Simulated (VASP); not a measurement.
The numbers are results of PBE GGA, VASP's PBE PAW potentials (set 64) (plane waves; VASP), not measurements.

The input files of a VASP run:

POSCAR:
```
Ga35GeN36
1
    4.8683178924    -8.4321738171     0.0000000000
    4.8683178924     8.4321738171     0.0000000000
    0.0000000000     0.0000000000    10.5562839808
Ga N Ge
35 36 1
Direct
  0.2222220000   0.1111110000   0.2500000000
  0.1111110000   0.2222220000   0.0000000000
  0.2222220000   0.1111110000   0.7500000000
  0.1075820000   0.2211740000   0.4992540000
  0.2161800000   0.4414330000   0.2457970000
  0.1111110000   0.5555560000   0.0000000000
  0.2260990000   0.4435850000   0.7485860000
  0.1102450000   0.5540330000   0.5045960000
  0.2222220000   0.7777780000   0.2500000000
  0.1111110000   0.8888890000   0.0000000000
  0.2222220000   0.7777780000   0.7500000000
  0.1111110000   0.8888890000   0.5000000000
  0.5555560000   0.1111110000   0.2500000000
  0.4444440000   0.2222220000   0.0000000000
  0.5555560000   0.1111110000   0.7500000000
  0.4461440000   0.2185300000   0.4976840000
  0.5575120000   0.4476160000   0.2539430000
  0.4444440000   0.5555560000   0.0000000000
  0.5498240000   0.4400290000   0.7534860000
  0.5602940000   0.7819460000   0.2489580000
  0.4444440000   0.8888890000   0.0000000000
  0.5493940000   0.7740510000   0.7528080000
  0.4446970000   0.8860930000   0.4977150000
  0.8888890000   0.1111110000   0.2500000000
  0.7777780000   0.2222220000   0.0000000000
  0.8888890000   0.1111110000   0.7500000000
  0.7777780000   0.2222220000   0.5000000000
  0.8888890000   0.4444440000   0.2500000000
  0.7777780000   0.5555560000   0.0000000000
  0.8888890000   0.4444440000   0.7500000000
  0.7758290000   0.5530480000   0.4974090000
  0.8888890000   0.7777780000   0.2500000000
  0.7777780000   0.8888890000   0.0000000000
  0.8888890000   0.7777780000   0.7500000000
  0.7772860000   0.8904000000   0.5000870000
  0.2222220000   0.1111110000   0.4385000000
  0.1111110000   0.2222220000   0.1885000000
  0.2222220000   0.1111110000   0.9385000000
  0.1111110000   0.2222220000   0.6885000000
  0.2230530000   0.4445900000   0.4340300000
  0.1111110000   0.5555560000   0.1885000000
  0.2222220000   0.4444440000   0.9385000000
  0.1111110000   0.5555560000   0.6885000000
  0.2222220000   0.7777780000   0.4385000000
  0.1111110000   0.8888890000   0.1885000000
  0.2222220000   0.7777780000   0.9385000000
  0.1111110000   0.8888890000   0.6885000000
  0.5555560000   0.1111110000   0.4385000000
  0.4444440000   0.2222220000   0.1885000000
  0.5555560000   0.1111110000   0.9385000000
  0.4444440000   0.2222220000   0.6885000000
  0.5519610000   0.4441200000   0.4357410000
  0.4444440000   0.5555560000   0.1885000000
  0.5555560000   0.4444440000   0.9385000000
  0.4470490000   0.5578830000   0.6904340000
  0.5553230000   0.7724720000   0.4391340000
  0.4444440000   0.8888890000   0.1885000000
  0.5555560000   0.7777780000   0.9385000000
  0.4444440000   0.8888890000   0.6885000000
  0.8888890000   0.1111110000   0.4385000000
  0.7777780000   0.2222220000   0.1885000000
  0.8888890000   0.1111110000   0.9385000000
  0.7777780000   0.2222220000   0.6885000000
  0.8888890000   0.4444440000   0.4385000000
  0.7777780000   0.5555560000   0.1885000000
  0.8888890000   0.4444440000   0.9385000000
  0.7777780000   0.5555560000   0.6885000000
  0.8888890000   0.7777780000   0.4385000000
  0.7777780000   0.8888890000   0.1885000000
  0.8888890000   0.7777780000   0.9385000000
  0.7777780000   0.8888890000   0.6885000000
  0.4397140000   0.5552520000   0.4992920000
```

INCAR:
```
ALGO = Fast
EDIFF = 1E-5
EDIFFG = -0.03
ENCUT = 400
GGA = PE
IBRION = 2
ISIF = 2
ISMEAR = 0
ISYM = 0
LASPH = T
LCHARG = F
LMAXMIX = 4
LREAL = Auto
LWAVE = T
NELECT = 290.0
NELM = 100
NELMIN = 4
NSW = 60
PREC = Normal
SIGMA = 0.05
SYSTEM = Ga35GeN36
```

**KPOINTS**
```
Automatic mesh
0
Gamma
1 1 1
0 0 0
```

POTCAR, in this order: Ga N Ge (PBE.64 set). Program: vasp_gam.

The resulting files:

OSZICAR:
```
...
RMM:  14    -0.429007495469E+03    0.18413E-03   -0.26898E-03   372   0.110E-01    0.569E-02
RMM:  15    -0.429007478465E+03    0.17005E-04   -0.11495E-03   385   0.551E-02    0.242E-02
RMM:  16    -0.429007496829E+03   -0.18365E-04   -0.21069E-04   369   0.240E-02    0.703E-03
RMM:  17    -0.429007497309E+03   -0.47948E-06   -0.29582E-05   252   0.932E-03
   1 F= -.42900750E+03 E0= -.42900750E+03  d E =-.429007E+03
       N       E                     dE             d eps       ncg     rms          rms(c)
DAV:   1    -0.429280788492E+03   -0.27329E+00   -0.96722E+01   392   0.240E+01    0.244E+00
RMM:   2    -0.429450615412E+03   -0.16983E+00   -0.23776E+00   364   0.332E+00    0.113E+00
RMM:   3    -0.429451054575E+03   -0.43916E-03   -0.31512E-01   386   0.116E+00    0.690E-01
RMM:   4    -0.429445480769E+03    0.55738E-02   -0.65815E-02   367   0.515E-01    0.272E-01
RMM:   5    -0.429446841725E+03   -0.13610E-02   -0.19834E-02   423   0.248E-01    0.139E-01
RMM:   6    -0.429446917544E+03   -0.75819E-04   -0.30906E-03   367   0.111E-01    0.684E-02
RMM:   7    -0.429446944966E+03   -0.27422E-04   -0.62480E-04   386   0.513E-02    0.273E-02
RMM:   8    -0.429446957245E+03   -0.12279E-04   -0.23578E-04   403   0.283E-02    0.153E-02
RMM:   9    -0.429446957364E+03   -0.11921E-06   -0.40261E-05   265   0.131E-02
   2 F= -.42944696E+03 E0= -.42944696E+03  d E =-.439460E+00
       N       E                     dE             d eps       ncg     rms          rms(c)
DAV:   1    -0.429486457193E+03   -0.39500E-01   -0.54010E+00   392   0.567E+00    0.561E-01
RMM:   2    -0.429494644759E+03   -0.81876E-02   -0.12885E-01   364   0.772E-01    0.261E-01
RMM:   3    -0.429494583489E+03    0.61271E-04   -0.17786E-02   389   0.270E-01    0.161E-01
RMM:   4    -0.429494180248E+03    0.40324E-03   -0.39920E-03   366   0.125E-01    0.518E-02
RMM:   5    -0.429494233123E+03   -0.52875E-04   -0.97845E-04   419   0.564E-02    0.306E-02
RMM:   6    -0.429494234560E+03   -0.14373E-05   -0.25286E-04   366   0.284E-02    0.178E-02
RMM:   7    -0.429494230682E+03    0.38781E-05   -0.42668E-05   277   0.137E-02
   3 F= -.42949423E+03 E0= -.42949423E+03  d E =-.486733E+00
       N       E                     dE             d eps       ncg     rms          rms(c)
DAV:   1    -0.429523926102E+03   -0.29692E-01   -0.10196E+01   364   0.798E+00    0.612E-01
RMM:   2    -0.429538119280E+03   -0.14193E-01   -0.19095E-01   365   0.908E-01    0.267E-01
RMM:   3    -0.429538697336E+03   -0.57806E-03   -0.25800E-02   377   0.330E-01    0.182E-01
RMM:   4    -0.429538167085E+03    0.53025E-03   -0.58201E-03   366   0.156E-01    0.587E-02
RMM:   5    -0.429538270586E+03   -0.10350E-03   -0.13230E-03   418   0.700E-02    0.319E-02
RMM:   6    -0.429538276483E+03   -0.58963E-05   -0.18828E-04   373   0.287E-02    0.136E-02
RMM:   7    -0.429538278374E+03   -0.18908E-05   -0.36185E-05   260   0.129E-02
   4 F= -.42953828E+03 E0= -.42953828E+03  d E =-.440477E-01
       N       E                     dE             d eps       ncg     rms          rms(c)
DAV:   1    -0.429538342858E+03   -0.66376E-04   -0.23932E-02   416   0.386E-01    0.304E-02
RMM:   2    -0.429538378786E+03   -0.35927E-04   -0.47100E-04   364   0.450E-02    0.128E-02
RMM:   3    -0.429538381435E+03   -0.26499E-05   -0.70041E-05   286   0.170E-02    0.902E-03
RMM:   4    -0.429538380438E+03    0.99725E-06   -0.13461E-05   222   0.778E-03
   5 F= -.42953838E+03 E0= -.42953838E+03  d E =-.441498E-01
       N       E                     dE             d eps       ncg     rms          rms(c)
DAV:   1    -0.429547263693E+03   -0.88823E-02   -0.22331E+00   376   0.380E+00    0.260E-01
RMM:   2    -0.429550200638E+03   -0.29369E-02   -0.39677E-02   364   0.426E-01    0.116E-01
RMM:   3    -0.429550538266E+03   -0.33763E-03   -0.66033E-03   400   0.161E-01    0.895E-02
RMM:   4    -0.429550364641E+03    0.17363E-03   -0.11864E-03   367   0.744E-02    0.261E-02
RMM:   5    -0.429550372618E+03   -0.79775E-05   -0.24698E-04   405   0.328E-02    0.168E-02
RMM:   6    -0.429550374616E+03   -0.19977E-05   -0.12421E-04   361   0.192E-02    0.123E-02
RMM:   7    -0.429550371074E+03    0.35413E-05   -0.24904E-05   243   0.105E-02
   6 F= -.42955037E+03 E0= -.42955037E+03  d E =-.119906E-01
       N       E                     dE             d eps       ncg     rms          rms(c)
DAV:   1    -0.429550923912E+03   -0.54930E-03   -0.41849E-01   392   0.164E+00    0.113E-01
RMM:   2    -0.429551472255E+03   -0.54834E-03   -0.74971E-03   364   0.185E-01    0.498E-02
RMM:   3    -0.429551538279E+03   -0.66024E-04   -0.12634E-03   400   0.706E-02    0.388E-02
RMM:   4    -0.429551506095E+03    0.32184E-04   -0.22180E-04   368   0.322E-02    0.117E-02
RMM:   5    -0.429551507208E+03   -0.11123E-05   -0.44746E-05   274   0.144E-02
   7 F= -.42955151E+03 E0= -.42955151E+03  d E =-.131268E-01
       N       E                     dE             d eps       ncg     rms          rms(c)
DAV:   1    -0.429554804998E+03   -0.32989E-02   -0.10379E+00   376   0.259E+00    0.182E-01
RMM:   2    -0.429556072005E+03   -0.12670E-02   -0.17208E-02   364   0.288E-01    0.807E-02
RMM:   3    -0.429556202609E+03   -0.13060E-03   -0.28402E-03   394   0.109E-01    0.581E-02
RMM:   4    -0.429556138265E+03    0.64344E-04   -0.47433E-04   368   0.475E-02    0.186E-02
RMM:   5    -0.429556145706E+03   -0.74405E-05   -0.13077E-04   387   0.225E-02    0.908E-03
RMM:   6    -0.429556146343E+03   -0.63704E-06   -0.24603E-05   234   0.102E-02
   8 F= -.42955615E+03 E0= -.42955615E+03  d E =-.463914E-02
       N       E                     dE             d eps       ncg     rms          rms(c)
DAV:   1    -0.429556148788E+03   -0.30816E-05   -0.54249E-02   432   0.592E-01    0.417E-02
RMM:   2    -0.429556216752E+03   -0.67965E-04   -0.89367E-04   364   0.656E-02    0.183E-02
RMM:   3    -0.429556225465E+03   -0.87125E-05   -0.15721E-04   363   0.252E-02    0.133E-02
RMM:   4    -0.429556222374E+03    0.30904E-05   -0.23110E-05   225   0.107E-02
   9 F= -.42955622E+03 E0= -.42955622E+03  d E =-.471517E-02
       N       E                     dE             d eps       ncg     rms          rms(c)
DAV:   1    -0.429556970434E+03   -0.74497E-03   -0.50059E-01   376   0.180E+00    0.134E-01
RMM:   2    -0.429557665595E+03   -0.69516E-03   -0.91818E-03   364   0.214E-01    0.634E-02
RMM:   3    -0.429557753106E+03   -0.87510E-04   -0.15999E-03   404   0.801E-02    0.466E-02
RMM:   4    -0.429557712467E+03    0.40639E-04   -0.28987E-04   367   0.371E-02    0.147E-02
RMM:   5    -0.429557712344E+03    0.12371E-06   -0.51880E-05   302   0.159E-02
  10 F= -.42955771E+03 E0= -.42955771E+03  d E =-.148997E-02
       N       E                     dE             d eps       ncg     rms          rms(c)
DAV:   1    -0.429557718784E+03   -0.63170E-05   -0.88773E-03   416   0.239E-01    0.173E-02
RMM:   2    -0.429557726472E+03   -0.76879E-05   -0.13601E-04   360   0.255E-02    0.737E-03
RMM:   3    -0.429557727194E+03   -0.72169E-06   -0.22035E-05   235   0.983E-03    0.465E-03
RMM:   4    -0.429557726897E+03    0.29644E-06   -0.38607E-06   217   0.412E-03
  11 F= -.42955773E+03 E0= -.42955773E+03  d E =-.150452E-02
       N       E                     dE             d eps       ncg     rms          rms(c)
DAV:   1    -0.429558216404E+03   -0.48921E-03   -0.14415E-01   376   0.975E-01    0.745E-02
RMM:   2    -0.429558408008E+03   -0.19160E-03   -0.26743E-03   364   0.115E-01    0.339E-02
RMM:   3    -0.429558421676E+03   -0.13668E-04   -0.41931E-04   390   0.426E-02    0.235E-02
RMM:   4    -0.429558410869E+03    0.10807E-04   -0.80132E-05   360   0.193E-02    0.730E-03
RMM:   5    -0.429558411696E+03   -0.82691E-06   -0.16277E-05   221   0.884E-03
  12 F= -.42955841E+03 E0= -.42955841E+03  d E =-.684798E-03
```

File OUTCAR:
```
------------------------ aborting loop because EDIFF is reached ----------------------------------------
  FORCE on cell =-STRESS in cart. coord.  units (eV):
  Direction    XX          YY          ZZ          XY          YZ          ZX
  --------------------------------------------------------------------------------------
  Total        9.1134086      9.4154454      3.2674924     -0.0047568     -0.0154888     -0.0046036
  in kB       16.8473611     17.4057168      6.0403991     -0.0087936     -0.0286331     -0.0085105
  external PRESSURE =      13.4311590 kB  Pullay stress =       0.0000000 kB
  volume of cell :      866.68
      direct lattice vectors                 reciprocal lattice vectors
     4.868317892 -8.432173817  0.000000000     0.102704879 -0.059296690  0.000000000
     4.868317892  8.432173817  0.000000000     0.102704879  0.059296690  0.000000000
     0.000000000  0.000000000 10.556283981     0.000000000  0.000000000  0.094730305
  FREE ENERGIE OF THE ION-ELECTRON SYSTEM (eV)
  ---------------------------------------------------
  free  energy   TOTEN  =      -429.5584116956 eV

  energy  without entropy=     -429.5584116956  energy(sigma->0) =     -429.55841170

 reached required accuracy - stopping structural energy minimisation
```
(Selected blocks of OUTCAR.)

### CONTCAR
```
Ga35GeN36
   1.00000000000000
     4.8683178924000003   -8.4321738171000007    0.0000000000000000
     4.8683178924000003    8.4321738171000007    0.0000000000000000
     0.0000000000000000    0.0000000000000000   10.5562839808000000
  Ga              N               Ge
    35    36     1
Direct
     0.2220433748176312    0.1108620609861286    0.2495673931236632
     0.1111368534575892    0.2220097348308252    0.9998098511749334
     0.2216988438767592    0.1102306033951858    0.7506780774523705
     0.1101422074269334    0.2196930781463371    0.5006544622795098
     0.2224663233986810    0.4447085035827301    0.2482488450314714
     0.1110573201043030    0.5556712162280754    0.9997469899715977
     0.2196109336325254    0.4428468651091363    0.7499756495455104
     0.1099875119471964    0.5567711524849193    0.5009463740756451
     0.2220502622523313    0.7777282042078234    0.2497606516793217
     0.1110102073506350    0.8887464379113745    0.0000383279893760
     0.2219055909182876    0.7777346681834033    0.7507809032003628
     0.1107850183713780    0.8884701612101517    0.5001307260130113
     0.5560342746500818    0.1113539772215981    0.2496300746746601
     0.4442203848539142    0.2221366981169924    0.9999441448985273
     0.5555965407131304    0.1109183050240520    0.7506428465680102
     0.4424812624134205    0.2193347469902495    0.5008479600159172
     0.5550830968137814    0.4446087731083386    0.2483527146702614
     0.4444092540139666    0.5555085969128557    0.9994137667743935
     0.5560752757076541    0.4428036615191112    0.7498898415407459
     0.5553101148461264    0.7771674636582074    0.2483185113045503
     0.4442360654970625    0.8887311070750139    0.0000405987537683
     0.5561972291405644    0.7794595159245670    0.7499679760509429
     0.4427637756054634    0.8889635754913521    0.5007765891849697
     0.8885326959977273    0.1111824688529074    0.2495255736481954
     0.7777526275124289    0.2222515537467448    0.9997340887400686
     0.8886010324221882    0.1110435813752286    0.7505977881988934
     0.7775804736958776    0.2219861867363407    0.5006228167153808
     0.8884992735079945    0.4441018256304650    0.2496096498514724
     0.7776225528137645    0.5555751323532728    0.0000382542242732
     0.8884389613577159    0.4440338699022605    0.7506813266642981
     0.7791785256929114    0.5565452812438105    0.5008812072963242
     0.8891761937313996    0.7779587919091159    0.2498103744190414
     0.7777120702247485    0.8887023630912164    0.9997987572991816
     0.8887991494854103    0.7774785741377874    0.7507842519588812
     0.7793323656398308    0.8888415917286892    0.5010278309500511
     0.2217828142511303    0.1105390460663218    0.4379989446723403
     0.1111979037549101    0.2226579065554942    0.1888400501252071
     0.2221856824401432    0.1110263226771066    0.9385823233793902
     0.1109023394048453    0.2217103049195272    0.6882141108452473
     0.2287127006913275    0.4476127027600148    0.4401329502599496
     0.1110880671139363    0.5552640330898350    0.1887714816663812
     0.2226097789067949    0.4445630391322246    0.9374394916923958
     0.1108632698466870    0.5554003896060873    0.6885170967129862
     0.2219414667646305    0.7774281108843354    0.4381926731342284
     0.1111496796056979    0.8888438070860585    0.1883696199334121
     0.2222692044907352    0.7777257771455660    0.9386442711683145
     0.1106443373276502    0.8883376021336188    0.6883434483704022
     0.5556338766708157    0.1108008613019437    0.4381327485721041
     0.4446589957565187    0.2226630602369113    0.1889155454597424
     0.5553213872757574    0.1109544464980195    0.9386731711480680
     0.4439454883504344    0.2215774793500040    0.6883489458552466
     0.5514219483493713    0.4472323122859821    0.4401762423773536
     0.4442348991105920    0.5554690722355325    0.1876888724384899
     0.5551358503191522    0.4445872453451491    0.9373534788431381
     0.4439149433356846    0.5549986557071627    0.6818960175254384
     0.5516363704635634    0.7699948264180962    0.4401071987577217
     0.4447261621603026    0.8886513172719519    0.1889921096154311
     0.5551313253304097    0.7771197205166175    0.9374372923937107
     0.4441227125231607    0.8885310279584180    0.6883105741445851
     0.8882943128667804    0.1106452506558938    0.4380818093242965
     0.7778117894812285    0.2222856946029088    0.1881090089308906
     0.8889272259924309    0.1109899432639833    0.9385289820340701
     0.7775782062911921    0.2220203838859656    0.6886194102715311
     0.8882471171279145    0.4438690861684315    0.4381535787441108
     0.7771197864005472    0.5554300611483474    0.1890106562679268
     0.8888235911580764    0.4446078251687694    0.9385887740194447
     0.7773569334234744    0.5553076367762662    0.6883847709580923
     0.8885234816604902    0.7773795360863046    0.4382543637488022
     0.7772853527810443    0.8885969920014150    0.1887639383940039
     0.8886934185946359    0.7776157304045551    0.9387432958552923
     0.7774649091054031    0.8884968556113958    0.6885567979495850
     0.4437450269811024    0.5547166090175163    0.4998047584710243
```

File OUTCAR:
```
 val. band max:        4.1954628993   @ k =   0.0000   0.0000   0.0000

 cond. band min:       6.2457796436   @ k =   0.0000   0.0000   0.0000


 Fermi energy:         4.4270541549

 k-point     1 :       0.0000    0.0000    0.0000
  band No.  band energies     occupation
      1     -13.0011      2.00000
      2     -12.2630      2.00000
      3     -11.9708      2.00000
      4     -11.7903      2.00000
      5     -11.6340      2.00000
      6     -11.6315      2.00000
      7     -11.5178      2.00000
      8     -11.5155      2.00000
      9     -11.4909      2.00000
     10     -11.1003      2.00000
     11     -11.0719      2.00000
     12     -11.0232      2.00000
     13     -11.0216      2.00000
     14     -10.8633      2.00000
     15     -10.8608      2.00000
     16     -10.8496      2.00000
     17     -10.8466      2.00000
     18     -10.8439      2.00000
     19     -10.8417      2.00000
     20     -10.8359      2.00000
     21     -10.8049      2.00000
     22     -10.6672      2.00000
     23     -10.3238      2.00000
     24     -10.3233      2.00000
     25     -10.2626      2.00000
     26     -10.1465      2.00000
     27     -10.0952      2.00000
     28     -10.0866      2.00000
     29     -10.0823      2.00000
     30     -10.0764      2.00000
     31     -10.0742      2.00000
     32     -10.0239      2.00000
     33     -10.0226      2.00000
     34      -9.9807      2.00000
     35      -9.9783      2.00000
     36      -9.9538      2.00000
     37      -4.6832      2.00000
     38      -3.9859      2.00000
     39      -3.2781      2.00000
     40      -3.2779      2.00000
     41      -3.2322      2.00000
     42      -3.1860      2.00000
     43      -3.0630      2.00000
     44      -3.0626      2.00000
     45      -3.0301      2.00000
     46      -3.0297      2.00000
     47      -2.9900      2.00000
     48      -2.8500      2.00000
     49      -2.8435      2.00000
     50      -2.8432      2.00000
     51      -2.7567      2.00000
...
```

At this cut-off the stress carries a Pulay error, which pulls relaxed volumes low. The cell is charged, with a uniform compensating background. The supercell is sampled at Γ alone, which is coarse: total energies, pressure and levels can be off, energies of defects by several tenths of an eV.

The cell is a supercell with a defect, built from GaN (wurtzite): Ge_Ga, charge -1. The level printed as "val. band max" (4.20 eV) is band 145, which holds the two electrons beyond GaN's filled valence bands. The valence bands end at band 144 (2.69 eV), so the spacing between the printed "val. band max" and "cond. band min" is not the band gap of GaN. The run is not spin-polarised, so no state with unpaired spins was tried.
